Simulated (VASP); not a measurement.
Level of theory: PBEsol GGA, VASP's PBE PAW potentials (set 64) (plane waves; VASP 6.6.1).

Input for VASP

**KPOINTS**
```
k-points along high-symmetry lines
15
Line-mode
Reciprocal
  0.000000   0.000000   0.000000 ! GAMMA
  0.500000  -0.500000   0.500000 ! H

  0.500000  -0.500000   0.500000 ! H
  0.000000   0.000000   0.500000 ! N

  0.000000   0.000000   0.500000 ! N
  0.000000   0.000000   0.000000 ! GAMMA

  0.000000   0.000000   0.000000 ! GAMMA
  0.250000   0.250000   0.250000 ! P

  0.250000   0.250000   0.250000 ! P
  0.500000  -0.500000   0.500000 ! H

  0.250000   0.250000   0.250000 ! P
  0.000000   0.000000   0.500000 ! N
```

INCAR:
```
SYSTEM = Al
PREC = Accurate; ENCUT = 400; LREAL = .FALSE.
LASPH = .TRUE.; ICHARG = 11
EDIFF = 1E-7; NELM = 100; ALGO = Normal
ISMEAR = 0; SIGMA = 0.05
GGA = PS
LWAVE = .FALSE.; LCHARG = .FALSE.; LORBIT = 11
```

File POSCAR:
```
Al
1
   -1.6082107076     1.6082107076     1.6082107076
    1.6082107076    -1.6082107076     1.6082107076
    1.6082107076     1.6082107076    -1.6082107076
Al
1
Direct
  1.0000000000   0.0000000000   0.0000000000
```

POTCAR, in this order: Al (PBE.64 set). Program: vasp_std. Read from the step before: CHGCAR.

Output of the run:

### OSZICAR
```
       N       E                     dE             d eps       ncg     rms          rms(c)
DAV:   1    -0.154513225781E+01   -0.15451E+01   -0.69837E+02  1040   0.241E+02
DAV:   2    -0.300801417509E+01   -0.14629E+01   -0.13114E+01  1210   0.247E+01
DAV:   3    -0.302176657551E+01   -0.13752E-01   -0.13742E-01  1315   0.264E+00
DAV:   4    -0.302178505815E+01   -0.18483E-04   -0.18482E-04  1365   0.904E-02
DAV:   5    -0.302178508775E+01   -0.29601E-07   -0.29717E-07  1355   0.272E-03
DAV:   6    -0.302178508771E+01    0.38781E-10   -0.21054E-09  1375   0.137E-04
   1 F= -.30217851E+01 E0= -.30213257E+01  d E =-.918830E-03
```

### OUTCAR
```
 val. band max:        7.4356070710   @ k =   0.3571  -0.3571   0.5000

 cond. band min:       7.5787477432   @ k =   0.4107  -0.2321   0.4107



 k-point     1 :       0.0000    0.0000    0.0000
  band No.  band energies     occupation
      1      -3.2043      2.00000
      2      21.0582      0.00000
      3      21.0582      0.00000
      4      21.0583      0.00000
      5      22.4201      0.00000

 k-point     2 :       0.0357   -0.0357    0.0357
  band No.  band energies     occupation
      1      -3.1313      2.00000
      2      20.1761      0.00000
      3      20.1761      0.00000
      4      21.1296      0.00000
      5      21.9131      0.00000

 k-point     3 :       0.0714   -0.0714    0.0714
  band No.  band energies     occupation
      1      -2.9124      2.00000
      2      18.7934      0.00000
      3      18.7934      0.00000
      4      20.9560      0.00000
      5      21.2724      0.00000

 k-point     4 :       0.1071   -0.1071    0.1071
  band No.  band energies     occupation
      1      -2.5485      2.00000
      2      17.4060      0.00000
      3      17.4060      0.00000
      4      19.6416      0.00000
      5      19.8938      0.00000

 k-point     5 :       0.1429   -0.1429    0.1429
  band No.  band energies     occupation
      1      -2.0404      2.00000
      2      16.0968      0.00000
      3      16.0968      0.00000
      4      18.1330      0.00000
      5      18.8129      0.00000

 k-point     6 :       0.1786   -0.1786    0.1786
  band No.  band energies     occupation
      1      -1.3898      2.00000
      2      14.8946      0.00000
      3      14.8946      0.00000
      4      16.7586      0.00000
      5      17.7549      0.00000

 k-point     7 :       0.2143   -0.2143    0.2143
  band No.  band energies     occupation
      1      -0.5986      2.00000
      2      13.8113      0.00000
      3      13.8113      0.00000
      4      15.5241      0.00000
...
```

The density is held fixed in this step, so its total energy and stress have no physical meaning. This crystal is a metal: the "val. band max" and "cond. band min" are only the highest filled and lowest empty levels at the sampled points of the path, and their separation isn't a band gap. The filling here is set from the points of the path alone, so the true Fermi energy has to be taken from the step before, on a full k-mesh.

The structure was generated: Al was put into the bcc type (Im-3m), which need not be its known phase. It was relaxed first.
